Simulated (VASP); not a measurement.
# Cr2B3 (P6/mmm) in VASP: notebook, part 2 of 2

VASP 6.6.1. Earlier steps stand in the parts before.

## 3. Single point, PBE

Contents of INCAR:

```
SYSTEM = Cr2B3
PREC = Accurate
ENCUT = 700
EDIFF = 1E-6
ISMEAR = 0
SIGMA = 0.1
LREAL = .FALSE.
LASPH = .TRUE.
NELM = 120
ALGO = Normal
ISIF = 2
LWAVE = .FALSE.
LCHARG = .FALSE.
GGA = PE
NBANDS = 26
GGA_COMPAT = .FALSE.
```

Contents of KPOINTS:

```
regular mesh
0
G
  12 12 10
  0 0 0
```

Contents of POSCAR:

```
Cr2B3
1.0
    3.9942101140      0.0000000000      0.0000000000
   -1.9971050570      3.4590874268      0.0000000000
    0.0000000000      0.0000000000      3.6125656052
Cr B
2 3
Direct
    0.3333333333      0.6666666667      0.0000000000
    0.6666666667      0.3333333333      0.0000000000
    0.5000000000      0.0000000000      0.5000000000
    0.0000000000      0.5000000000      0.5000000000
    0.5000000000      0.5000000000      0.5000000000
```

Potentials or basis: VASP PAW PBE potentials, release 64 (Cr_sv, B).

Run with:

```bash
cat potpaw_PBE.64/Cr_sv/POTCAR potpaw_PBE.64/B/POTCAR > POTCAR
mpirun -np 1 vasp_std > vasp.out
```

OUTCAR:

```text
SYSTEM = Cr2B3
   PREC = Accurate
   ENCUT = 700
   EDIFF = 1E-6
   ISMEAR = 0
   LREAL = .FALSE.
   LASPH = .TRUE.
   NELM = 120
   ISIF = 2
   GGA = PE

 ion  position               nearest neighbor table
   1  0.333  0.667  0.000-   4 2.14   4 2.14   3 2.14   3 2.14   5 2.14   5 2.14   2 2.31   2 2.31
                             2 2.31
   2  0.667  0.333  0.000-   4 2.14   4 2.14   3 2.14   3 2.14   5 2.14   5 2.14   1 2.31   1 2.31
                             1 2.31
   3  0.500  0.000  0.500-   4 2.00   5 2.00   5 2.00   4 2.00   1 2.14   2 2.14   1 2.14   2 2.14

   4  0.000  0.500  0.500-   5 2.00   5 2.00   3 2.00   3 2.00   1 2.14   2 2.14   1 2.14   2 2.14

   5  0.500  0.500  0.500-   4 2.00   4 2.00   3 2.00   3 2.00   1 2.14   2 2.14   1 2.14   2 2.14

  LATTYP: Found a hexagonal cell.
 ALAT       =     3.9942101140
 C/A-ratio  =     0.9044505677

  Lattice vectors:

 A1 = (   3.9942101140,   0.0000000000,   0.0000000000)
 A2 = (  -1.9971050570,   3.4590874268,   0.0000000000)
 A3 = (   0.0000000000,   0.0000000000,   3.6125656052)

Analysis of symmetry for initial positions (statically):
[... 181 lines left out ...]

 val. band max:        8.5646129980   @ k =   0.1667   0.0833   0.4000
 cond. band min:       8.5700760461   @ k =   0.2500   0.1667   0.5000
 fundamental gap:      0.0054630481
 Fermi energy:         8.5686085809

 k-point     1 :       0.0000    0.0000    0.0000
  band No.  band energies     occupation
      1     -63.0521      2.00000
      2     -62.7765      2.00000
      3     -34.6102      2.00000
      4     -34.6102      2.00000
      5     -34.5197      2.00000
      6     -34.2909      2.00000
[... 685 lines left out ...]
     25      12.6538      0.00000
     26      14.5981      0.00000

 [... further k-points ...]

------------------------ aborting loop because EDIFF is reached ----------------------------------------

  FORCE on cell =-STRESS in cart. coord.  units (eV):
  Direction    XX          YY          ZZ          XY          YZ          ZX
  --------------------------------------------------------------------------------------
  -------------------------------------------------------------------------------------
  Total       -0.1449271     -0.1449271     -0.2329589      0.0000000      0.0000000      0.0000000
  in kB       -4.6521331     -4.6521331     -7.4779344      0.0000000      0.0000000      0.0000000
  external PRESSURE =      -5.5940669 kB  Pullay stress =       0.0000000 kB

 VOLUME and BASIS-vectors are now :
 -----------------------------------------------------------------------------
  energy-cutoff  :      700.00
  volume of cell :       49.91
      direct lattice vectors                 reciprocal lattice vectors
     3.994210114  0.000000000  0.000000000     0.250362392  0.144546795  0.000000000
    -1.997105057  3.459087427  0.000000000     0.000000000  0.289093589  0.000000000
     0.000000000  0.000000000  3.612565605     0.000000000  0.000000000  0.276811582

 POSITION                                       TOTAL-FORCE (eV/Angst)
 -----------------------------------------------------------------------------------
     -0.00000      2.30606      0.00000         0.000000     -0.000000      0.000000
      1.99711      1.15303      0.00000        -0.000000      0.000000     -0.000000
      1.99711      0.00000      1.80628        -0.000000      0.000000      0.000000
     -0.99855      1.72954      1.80628         0.000000      0.000000      0.000000
      0.99855      1.72954      1.80628         0.000000      0.000000      0.000000
 -----------------------------------------------------------------------------------
    total drift:                               -0.000000      0.000000      0.000000

  FREE ENERGIE OF THE ION-ELECTRON SYSTEM (eV)
  ---------------------------------------------------
  free  energy   TOTEN  =       -38.0797361017 eV

  energy  without entropy=      -38.0682825885  energy(sigma->0) =      -38.07400935
```

OSZICAR:

```text
N       E                     dE             d eps       ncg     rms          rms(c)
DAV:   1     0.679904945614E+03    0.67990E+03   -0.22480E+04  7212   0.499E+03
DAV:   2     0.208893123498E+02   -0.65902E+03   -0.64142E+03  7412   0.978E+02
DAV:   3    -0.378776876948E+02   -0.58767E+02   -0.57372E+02  8768   0.288E+02
DAV:   4    -0.434837867822E+02   -0.56061E+01   -0.55604E+01 11114   0.709E+01
DAV:   5    -0.450062279029E+02   -0.15224E+01   -0.15211E+01  9624   0.245E+01    0.298E+01
DAV:   6    -0.462280432160E+02   -0.12218E+01   -0.12667E+02  9880   0.160E+02    0.285E+01
DAV:   7    -0.380885444984E+02    0.81395E+01   -0.70874E+01 10886   0.109E+02    0.549E+00
DAV:   8    -0.380740413141E+02    0.14503E-01   -0.19382E+00 10068   0.147E+01    0.421E+00
DAV:   9    -0.380868101547E+02   -0.12769E-01   -0.63829E-01 11436   0.947E+00    0.203E+00
DAV:  10    -0.380786055779E+02    0.82046E-02   -0.13705E-01 11610   0.509E+00    0.489E-01
DAV:  11    -0.380803767278E+02   -0.17711E-02   -0.92152E-03 10864   0.122E+00    0.334E-01
DAV:  12    -0.380797177089E+02    0.65902E-03   -0.39834E-03 11140   0.102E+00    0.107E-01
DAV:  13    -0.380797395601E+02   -0.21851E-04   -0.17408E-04  9524   0.124E-01    0.238E-02
DAV:  14    -0.380797356755E+02    0.38846E-05   -0.30896E-05 10896   0.827E-02    0.871E-03
DAV:  15    -0.380797361017E+02   -0.42619E-06   -0.33417E-06  5708   0.139E-02
   1 F= -.38079736E+02 E0= -.38074009E+02  d E =-.114535E-01
```

stdout:

```text
POSCAR found type information on POSCAR CrB
 POSCAR found :  2 types and       5 ions
 scaLAPACK will be used
 LDA part: xc-table for (Slater+PW92), standard interpolation
 POSCAR, INCAR and KPOINTS ok, starting setup
 FFT: planning ... GRIDC
 FFT: planning ... GRID_SOFT
 FFT: planning ... GRID
 WAVECAR not read
 entering main loop
```

Wall time 4.1 min (1 thread of Intel Xeon Platinum 8375C at 2.90GHz (Ice Lake), shared host); peak memory 0.32 GiB.

Results:

- Free energy: -38.0797 eV
- Pressure: -0.6 GPa
- Band gap on the k mesh: zero (an odd number of electrons rules out a gap without spin polarisation)

Stress tensor (GPa, compression positive):
```
-0.47  0.00  0.00
 0.00 -0.47  0.00
 0.00  0.00 -0.75
```

Caveat: an odd number of electrons without spin polarisation forces a metal; a magnetic or distorted state may lie lower; the run has no spin polarisation. Spin polarisation is off, so any magnetic state and its effect on volume and gap are missing.

## 4. Single point, PBE

Contents of INCAR:

```
PREC = Accurate
ENCUT = 700
EDIFF = 1E-6
ISMEAR = 0
SIGMA = 0.2
LREAL = False
LASPH = True
NELM = 120
ALGO = Normal
ISIF = 2
LWAVE = False
LCHARG = False
GGA = PE
NBANDS = 48
GGA_COMPAT = False
```

Contents of KPOINTS:

```
regular mesh
0
Gamma
  6 6 4
```

Contents of POSCAR:

```
Cr2B3
1.0
    0.0000000000      0.0000000000      3.6125654049
    3.9942100869      0.0000000000      0.0000000000
    0.0000000000      6.9181748066      0.0000000000
Cr B
4 6
Direct
    0.0000000000      1.0000000000      0.3333333333
    0.0000000000      0.5000000000      0.8333333333
    0.0000000000      0.5000000000      0.1666666667
    0.0000000000      1.0000000000      0.6666666667
    0.5000000000      0.5000000000      0.0000000000
    0.5000000000      0.0000000000      0.5000000000
    0.5000000000      0.7500000000      0.2500000000
    0.5000000000      0.2500000000      0.7500000000
    0.5000000000      0.2500000000      0.2500000000
    0.5000000000      0.7500000000      0.7500000000
```

Run with:

```bash
cat potpaw_PBE.64/Cr_sv/POTCAR potpaw_PBE.64/B/POTCAR > POTCAR
mpirun -np 1 vasp_std > vasp.out
```

Wall time 3.6 min (1 thread of AMD EPYC 9R45 (Zen 5), shared host); peak memory 0.39 GiB.

It converged, with:

* Free energy: -76.1799 eV
* Pressure: -0.5 GPa
* Largest force: 0.007 eV/Å
* Band gap on the k mesh: zero (bands 37 and 38 overlap by 2.23 eV)

Forces on the atoms (eV/Å):
```
Cr   0.000 -0.007  0.000
Cr   0.000 -0.007  0.000
Cr   0.000  0.007  0.000
Cr   0.000  0.007  0.000
B    0.000  0.000  0.000
B    0.000  0.000  0.000
B    0.000  0.000  0.000
B    0.000  0.000  0.000
B    0.000  0.000  0.000
B    0.000  0.000  0.000
```

Stress tensor (GPa, compression positive):
```
-0.49  0.00  0.00
 0.00 -0.37  0.00
 0.00  0.00 -0.59
```

Levels at points of the mesh, in eV from the Fermi level:
| k point | band 33 | band 34 | band 35 | band 36 | band 37 | band 38 | band 39 | band 40 |
| --- | --- | --- | --- | --- | --- | --- | --- | --- |
| (0.00, 0.00, 0.00) | -2.17 | -2.01 | -1.78 | -1.70 | 0.72 | 0.72 | 1.21 | 1.52 |
| (0.50, 0.00, 0.00) | -1.38 | -1.38 | -1.04 | -0.51 | -0.51 | -0.26 | -0.03 | 0.16 |
| (0.00, 0.50, 0.00) | -1.82 | -1.82 | -1.38 | -1.38 | 0.65 | 0.65 | 1.30 | 1.30 |
| (0.50, 0.50, 0.00) | -1.12 | -1.12 | -0.82 | -0.82 | -0.49 | -0.49 | 0.51 | 0.51 |
| (0.00, 0.00, 0.50) | -1.93 | -1.93 | -1.91 | -1.91 | 0.97 | 0.97 | 1.45 | 1.45 |
| (0.50, 0.00, 0.50) | -1.51 | -1.51 | -1.17 | -1.17 | -1.02 | -1.02 | 0.13 | 0.13 |
| (0.00, 0.50, 0.50) | -1.78 | -1.78 | -1.70 | -1.70 | 1.21 | 1.21 | 1.52 | 1.52 |
| (0.50, 0.50, 0.50) | -1.04 | -1.04 | -0.26 | -0.26 | -0.03 | -0.03 | 0.17 | 0.17 |

Caveat: the run has no spin polarisation.

## 5. Summary

| cell | k mesh | smearing | gap on the mesh (eV) | pressure (GPa) |
| --- | --- | --- | --- | --- |
| a = 3.991, b = 3.991, c = 3.613 Å, angles 90.0, 90.0, 120.0°, 5 atoms, atomic positions A | 6 × 6 × 6 | gaussian 0.1 eV | none | -0.3 |
| a = 3.994, b = 3.994, c = 3.613 Å, angles 90.0, 90.0, 120.0°, 5 atoms, atomic positions A | 12 × 12 × 10 | gaussian 0.1 eV | none | -0.6 |
| a = 3.613, b = 3.994, c = 6.918 Å, 10 atoms, atomic positions B | 6 × 6 × 4 | gaussian 0.2 eV | none | -0.5 |

Alike in all rows: task single point; level PBE; potentials or basis VASP PAW PBE potentials, release 64 (Cr_sv, B); no spin polarisation; cutoff (eV) 700.

Caveats: the run has no spin polarisation; an odd number of electrons without spin polarisation forces a metal (at least some runs); a magnetic or distorted state may lie lower (at least some runs).

Absolute energies hang on the potentials; compare differences alone.

The gap in the log of VASP goes by the Fermi energy; the results here count the filled bands.